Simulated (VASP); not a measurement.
# NaRu (Pm-3m) in VASP: reference runs

How does NaRu come out in PBE? The cell is run as given and disturbed.

All numbers are computed with VASP 6.6.1; they aren't measurements. Logs are shortened: lines on timing, memory, paths and dates and some standing lists are left out, and cuts for length are marked.

**1. Starting point**

Symmetry: Pm-3m, No. 221, cubic system. Conventional cell: a = 3.303 Å, b = 3.303 Å, c = 3.303 Å, α = 90.00°, β = 90.00°, γ = 90.00°. Na (site symmetry m-3m) is surrounded by 8 Ru at 2.86 Å. Ru (site symmetry m-3m) is surrounded by 8 Na at 2.86 Å.

The cell was built by a generator and needn't be a form met in nature.

**2. Single point, PBE**

Input file INCAR:

```
SYSTEM = NaRu
PREC = Accurate
ENCUT = 520
EDIFF = 1E-7
ISMEAR = -1
SIGMA = 0.05
LREAL = .FALSE.
LASPH = .TRUE.
NELM = 100
ALGO = Normal
ISIF = 2
LWAVE = .FALSE.
LCHARG = .FALSE.
GGA = PE
NBANDS = 18
```

Input file KPOINTS:

```
regular mesh
0
G
  8 8 8
  0 0 0
```

Input file POSCAR:

```
NaRu
1.0
    3.3030800000      0.0000000000      0.0000000000
    0.0000000000      3.3030800000      0.0000000000
    0.0000000000      0.0000000000      3.3030800000
Na Ru
1 1
Direct
    0.5000000000      0.5000000000      0.5000000000
    0.0000000000      0.0000000000      0.0000000000
```

Potentials or basis: VASP PAW PBE potentials, release 64 (Na_pv, Ru_pv).

On the command line:

```sh
$ cat potpaw_PBE.64/Na_pv/POTCAR potpaw_PBE.64/Ru_pv/POTCAR > POTCAR
$ mpirun -np 1 vasp_std > vasp.out
```

OUTCAR:

```text
SYSTEM = NaRu
   PREC = Accurate
   ENCUT = 520
   EDIFF = 1E-7
   ISMEAR = -1
   LREAL = .FALSE.
   LASPH = .TRUE.
   NELM = 100
   ISIF = 2
   GGA = PE

 ion  position               nearest neighbor table
   1  0.500  0.500  0.500-   2 2.86   2 2.86   2 2.86   2 2.86   2 2.86   2 2.86   2 2.86   2 2.86

   2  0.000  0.000  0.000-   1 2.86   1 2.86   1 2.86   1 2.86   1 2.86   1 2.86   1 2.86   1 2.86

  LATTYP: Found a simple cubic cell.
 ALAT       =     3.3030800000

  Lattice vectors:

 A1 = (   3.3030800000,   0.0000000000,   0.0000000000)
 A2 = (   0.0000000000,   3.3030800000,   0.0000000000)
 A3 = (   0.0000000000,   0.0000000000,   3.3030800000)

Analysis of symmetry for initial positions (statically):
=====================================================================
 Subroutine PRICEL returns:
 Original cell was already a primitive cell.

 Routine SETGRP: Setting up the symmetry group for a
 simple cubic supercell.

 Subroutine GETGRP returns: Found 48 space group operations
 (whereof 48 operations were pure point group operations)
 out of a pool of 48 trial point group operations.

The static configuration has the point symmetry O_h .

Analysis of symmetry for dynamics (positions and initial velocities):
=====================================================================
 Subroutine PRICEL returns:
 Original cell was already a primitive cell.

 Routine SETGRP: Setting up the symmetry group for a
 simple cubic supercell.

 Subroutine GETGRP returns: Found 48 space group operations
 (whereof 48 operations were pure point group operations)
 out of a pool of 48 trial point group operations.

The dynamic configuration has the point symmetry O_h .

 Subroutine INISYM returns: Found 48 space group operations
 (whereof 48 operations are pure point group operations),
 and found     1 'primitive' translations

----------------------------------------------------------------------------------------

                                     Primitive cell

  volume of cell :      36.0377

  direct lattice vectors                    reciprocal lattice vectors
     3.303080000  0.000000000  0.000000000     0.302747738  0.000000000  0.000000000
     0.000000000  3.303080000  0.000000000     0.000000000  0.302747738  0.000000000
     0.000000000  0.000000000  3.303080000     0.000000000  0.000000000  0.302747738

  length of vectors
     3.303080000  3.303080000  3.303080000     0.302747738  0.302747738  0.302747738

  position of ions in fractional coordinates (direct lattice)
     0.500000000  0.500000000  0.500000000
     0.000000000  0.000000000  0.000000000

  ion indices of the primitive-cell ions
   primitive index   ion index
                 1           1
                 2           2

----------------------------------------------------------------------------------------

 KPOINTS: regular mesh

Automatic generation of k-mesh.
 Grid dimensions read from file:
 generate k-points for:    8    8    8

 Generating k-lattice:

  Cartesian coordinates                     Fractional coordinates (reciprocal lattice)
     0.037843467  0.000000000  0.000000000     0.125000000  0.000000000  0.000000000
     0.000000000  0.037843467  0.000000000     0.000000000  0.125000000  0.000000000
     0.000000000  0.000000000  0.037843467     0.000000000  0.000000000  0.125000000

  Length of vectors
     0.037843467  0.037843467  0.037843467

  Shift w.r.t. Gamma in fractional coordinates (k-lattice)
     0.000000000  0.000000000  0.000000000

 Subroutine IBZKPT returns following result:
 ===========================================

 Found     35 irreducible k-points:

 Following reciprocal coordinates:
            Coordinates               Weight
  0.000000  0.000000  0.000000      1.000000
  0.125000  0.000000  0.000000      6.000000
  0.250000  0.000000  0.000000      6.000000
  0.375000  0.000000  0.000000      6.000000
  0.500000  0.000000  0.000000      3.000000
  0.125000  0.125000  0.000000     12.000000
[... 16 lines left out ...]
  0.375000  0.375000  0.125000     24.000000
  0.500000  0.375000  0.125000     24.000000
 [... further k-points ...]
   k-points           NKPTS =     35   k-points in BZ     NKDIM =     35   number of bands    NBANDS=     18
   number of dos      NEDOS =    301   number of ions     NIONS =      2
   total plane-waves  NPLWV =  21952
   dimension x,y,z NGX =    28 NGY =   28 NGZ =   28
   dimension x,y,z NGXF=    56 NGYF=   56 NGZF=   56
   ions per type =               1   1
   NGX,Y,Z   is equivalent  to a cutoff of  14.09, 14.09, 14.09 a.u.
   NGXF,Y,Z  is equivalent  to a cutoff of  28.19, 28.19, 28.19 a.u.
 SYSTEM =  NaRu
   PREC   = accura    normal or accurate (medium, high low for compatibility)
   ISTART =      0    job   : 0-new  1-cont  2-samecut
   ICHARG =      2    charge: 1-file 2-atom 10-const
   ISPIN  =      1    spin polarized calculation?
   LNONCOLLINEAR =      F non collinear calculations
   LSORBIT =      F    spin-orbit coupling
   LASPH  =      T    aspherical Exc in radial PAW
   ENCUT  =  520.0 eV  38.22 Ry    6.18 a.u.   6.14  6.14  6.14*2*pi/ulx,y,z
   NELM   =    100;   NELMIN=  2; NELMDL= -5     # of ELM steps
   EDIFF  = 0.1E-06   stopping-criterion for ELM
   LREAL  =      F    real-space projection
   EDIFFG = 0.1E-05   stopping-criterion for IOM
   NSW    =      0    number of steps for IOM
   IBRION =     -1    ionic relax: 0-MD 1-quasi-New 2-CG
   NFREE  =      0    steps in history (QN), initial steepest desc. (CG)
   ISIF   =      2    stress and relaxation
   ISYM   =      2    0-nonsym 1-usesym 2-fastsym
   POTIM  = 0.5000    time-step for ionic-motion
   TEBEG  =    0.0;   TEEND  =   0.0 temperature during run
   PSTRESS=    0.0 pullay stress
   NELECT =      21.0000    total number of electrons
   NUPDOWN=      -1.0000    fix difference up-down
   EMIN   =  10.00;   EMAX   =-10.00  energy-range for DOS
   EFERMI =   0.00;   METHOD = LEGACY
   ISMEAR =    -1;   SIGMA  =   0.05  broadening in eV -4-tet -1-fermi 0-gaus
   EFERMI_NEDOS =   21; number of points for ismear=-14 and -15
   IALGO  =     38    algorithm
   IMIX   =      4    mixing-type and parameters
     AMIX     =   0.40;   BMIX     =  1.00
     AMIX_MAG =   1.60;   BMIX_MAG =  1.00
  volume/ion in A,a.u.               =      18.02       121.60
  Fermi-wavevector in a.u.,A,eV,Ry     =   1.367400  2.584011 25.439930  1.869782
  Thomas-Fermi vector in A             =   2.493456
   LORBIT       =      0    0 simple, 1 ext, 2 COOP (PROOUT), +10 PAW based schemes
   GGA     = PE    functional components
   LHFCALC =     F    Hartree Fock is set to
   AEXX    =    0.0000 exact exchange contribution
   IVDW    =     0    specifies the selected vdW correction
   LEPSILON=     F    determine dielectric tensor
   LRPA    =     F    only Hartree local field effects (RPA)
 non-spin polarized calculation
  energy-cutoff  :      520.00
  volume of cell :       36.04
 maximum number of plane-waves:       992
 NGX is ok and might be reduce to    28
   NGX = 13   NGY = 13   NGZ = 13

 number of electron      20.9999993 magnetization

 Free energy of the ion-electron system (eV)
  ---------------------------------------------------
  ext. energy  EPLUGINS =         0.00000000
  ---------------------------------------------------
  free energy    TOTEN  =        -7.50776084 eV

  energy without entropy =       -7.47643011  energy(sigma->0) =       -7.49209548

 E-fermi :   4.6722     XC(G=0): -10.5721

 val. band max:        4.6550904312   @ k =   0.5000   0.2500   0.0000
 cond. band min:       4.7105504055   @ k =   0.3750   0.3750   0.0000
 fundamental gap:      0.0554599743
 Fermi energy:         4.6721610217

 k-point     1 :       0.0000    0.0000    0.0000
  band No.  band energies     occupation
      1     -36.8541      2.00000
      2     -36.8541      2.00000
      3     -36.8541      2.00000
      4     -17.8316      2.00000
      5     -17.8316      2.00000
      6     -17.8316      2.00000
[... 10 lines left out ...]
     17      16.5549      0.00000
     18      17.3425      0.00000

 k-point     2 :       0.1250    0.0000    0.0000
  band No.  band energies     occupation
      1     -36.8633      2.00000
      2     -36.8533      2.00000
      3     -36.8533      2.00000
      4     -17.8447      2.00000
      5     -17.8312      2.00000
      6     -17.8312      2.00000
[... 10 lines left out ...]
     17      17.3423      0.00000
     18      17.7548      0.00000

 k-point     3 :       0.2500    0.0000    0.0000
  band No.  band energies     occupation
      1     -36.8855      2.00000
      2     -36.8515      2.00000
      3     -36.8515      2.00000
      4     -17.8759      2.00000
      5     -17.8300      2.00000
      6     -17.8300      2.00000
[... 10 lines left out ...]
     17      17.3425      0.00000
     18      18.9218      0.00000

 k-point     4 :       0.3750    0.0000    0.0000
  band No.  band energies     occupation
      1     -36.9076      2.00000
      2     -36.8496      2.00000
      3     -36.8496      2.00000
      4     -17.9070      2.00000
      5     -17.8289      2.00000
      6     -17.8289      2.00000
[... 375 lines left out ...]
      4     -17.9081      2.00000
      5     -17.8635      2.00000
      6     -17.8348      2.00000
[... 10 lines left out ...]
     17      17.3434      0.00000
     18      17.5658      0.00000

 k-point    23 :       0.3750    0.3750    0.1250
  band No.  band energies     occupation
      1     -36.9024      2.00000
      2     -36.9023      2.00000
      3     -36.8544      2.00000
      4     -17.8928      2.00000
      5     -17.8896      2.00000
      6     -17.8331      2.00000
[... 10 lines left out ...]
     17      17.3433      0.00000
     18      18.7944      0.00000

 k-point    24 :       0.5000    0.3750    0.1250
  band No.  band energies     occupation
      1     -36.9115      2.00000
      2     -36.9016      2.00000
      3     -36.8536      2.00000
      4     -17.9020      2.00000
      5     -17.8890      2.00000
      6     -17.8320      2.00000
[... 10 lines left out ...]
     17      17.6692      0.00000
     18      17.9114      0.00000

 [... further k-points ...]

------------------------ aborting loop because EDIFF is reached ----------------------------------------

  FORCE on cell =-STRESS in cart. coord.  units (eV):
  Direction    XX          YY          ZZ          XY          YZ          ZX
  --------------------------------------------------------------------------------------
  -------------------------------------------------------------------------------------
  Total       -0.6509539     -0.6509539     -0.6509539      0.0000000      0.0000000     -0.0000000
  in kB      -28.9403358    -28.9403358    -28.9403358      0.0000000      0.0000000     -0.0000000
  external PRESSURE =     -28.9403358 kB  Pullay stress =       0.0000000 kB

 VOLUME and BASIS-vectors are now :
 -----------------------------------------------------------------------------
  energy-cutoff  :      520.00
  volume of cell :       36.04
      direct lattice vectors                 reciprocal lattice vectors
     3.303080000  0.000000000  0.000000000     0.302747738  0.000000000  0.000000000
     0.000000000  3.303080000  0.000000000     0.000000000  0.302747738  0.000000000
     0.000000000  0.000000000  3.303080000     0.000000000  0.000000000  0.302747738

 POSITION                                       TOTAL-FORCE (eV/Angst)
 -----------------------------------------------------------------------------------
      1.65154      1.65154      1.65154         0.000000      0.000000      0.000000
      0.00000      0.00000      0.00000         0.000000      0.000000      0.000000
 -----------------------------------------------------------------------------------
    total drift:                                0.000000      0.000000      0.000000

  FREE ENERGIE OF THE ION-ELECTRON SYSTEM (eV)
  ---------------------------------------------------
  free  energy   TOTEN  =        -7.5077608423 eV

  energy  without entropy=       -7.4764301148  energy(sigma->0) =       -7.49209548
```

Run time: 17 s. Hardware: 1 thread of Intel Xeon Platinum 8488C (Sapphire Rapids), shared host; peak memory 0.16 GiB.

Results:

- Free energy: -7.5078 eV
- Pressure: -2.9 GPa
- Band gap on the k mesh: none (metal or under the smearing width)

Levels at points of the mesh, in eV from the Fermi level:
| k point | band 8 | band 9 | band 10 | band 11 | band 12 | band 13 |
| --- | --- | --- | --- | --- | --- | --- |
| (0.00, 0.00, 0.00) | -1.95 | -1.95 | 0.31 | 0.31 | 0.31 | 9.41 |
| (0.50, 0.00, 0.00) | -1.60 | -0.43 | -0.43 | -0.23 | 0.40 | 2.11 |
| (0.50, 0.50, 0.00) | -1.67 | -0.39 | -0.39 | 1.01 | 2.41 | 2.41 |
| (0.50, 0.50, 0.50) | -1.68 | -1.68 | 1.06 | 1.06 | 4.91 | 4.91 |

**3. Single point, PBE (atoms moved at random, drawn with an rms of 0.05 Å)**

Input file INCAR:

```
SYSTEM = NaRu
  PREC = Accurate
  ENCUT = 520
  EDIFF = 1E-7
  ISMEAR = -1
  SIGMA = 0.05
  LREAL = .FALSE.
  LASPH = .TRUE.
  NELM = 100
  ALGO = Normal
  ISIF = 2
  LWAVE = .FALSE.
  LCHARG = .TRUE.
  GGA = PE
  LELF = .TRUE.
  LVHAR = .TRUE.
  NBANDS = 18
```

Input file KPOINTS:

```
Automatic mesh
0
G
  8 8 8
  0 0 0
```

Input file POSCAR:

```
NaRu
1.0
    3.3030800000      0.0000000000      0.0000000000
    0.0000000000      3.3030800000      0.0000000000
    0.0000000000      0.0000000000      3.3030800000
Na Ru
1 1
Direct
    0.5084440000      0.4847750000      0.5031540000
    0.0049500000      0.0003740000     -0.0046990000
```

Potentials or basis: VASP PAW PBE potentials, release 64 (Na_pv, Ru_pv).

On the command line:

```sh
$ cat potpaw_PBE.64/Na_pv/POTCAR potpaw_PBE.64/Ru_pv/POTCAR > POTCAR
$ mpirun -np 1 vasp_std > vasp.out
```

Wall time 88 s (1 thread of Intel Xeon Platinum 8488C (Sapphire Rapids), shared host); peak memory 0.28 GiB.

The run converged. Its results:

```
Free energy            : -7.5006 eV
Pressure               : -2.8 GPa
Largest force          : 0.245 eV/Å
Band gap on the k mesh : none (metal or under the smearing width)
```

Forces on the atoms (eV/Å):
```
Na  -0.048  0.215 -0.108
Ru   0.048 -0.215  0.108
```

Stress tensor (GPa, compression positive):
```
-2.79 -0.03  0.01
-0.03 -2.90 -0.06
 0.01 -0.06 -2.81
```

Levels at points of the mesh, in eV from the Fermi level:
| k point | band 7 | band 8 | band 9 | band 10 | band 11 | band 12 | band 13 | band 14 | band 15 | band 16 |
| --- | --- | --- | --- | --- | --- | --- | --- | --- | --- | --- |
| (0.00, 0.00, 0.00) | -4.62 | -1.95 | -1.95 | 0.31 | 0.31 | 0.31 | 9.39 | 9.41 | 9.41 | 11.89 |
| (0.50, 0.00, 0.00) | -2.53 | -1.60 | -0.44 | -0.43 | -0.23 | 0.40 | 2.11 | 10.18 | 11.69 | 11.69 |
| (0.00, 0.50, 0.00) | -2.53 | -1.61 | -0.43 | -0.43 | -0.23 | 0.40 | 2.11 | 10.17 | 11.68 | 11.69 |
| (0.00, 0.00, 0.50) | -2.53 | -1.60 | -0.44 | -0.44 | -0.23 | 0.40 | 2.11 | 10.18 | 11.68 | 11.69 |
| (0.50, 0.50, 0.00) | -2.18 | -1.67 | -0.39 | -0.39 | 1.01 | 2.41 | 2.41 | 4.45 | 8.74 | 12.67 |
| (0.00, 0.50, 0.50) | -2.18 | -1.67 | -0.39 | -0.39 | 1.01 | 2.41 | 2.41 | 4.45 | 8.74 | 12.67 |
| (0.50, 0.00, 0.50) | -2.18 | -1.67 | -0.38 | -0.38 | 1.01 | 2.41 | 2.41 | 4.45 | 8.74 | 12.67 |
| (0.50, 0.50, 0.50) | -1.68 | -1.68 | -1.68 | 1.06 | 1.06 | 4.91 | 4.91 | 4.91 | 8.81 | 10.15 |
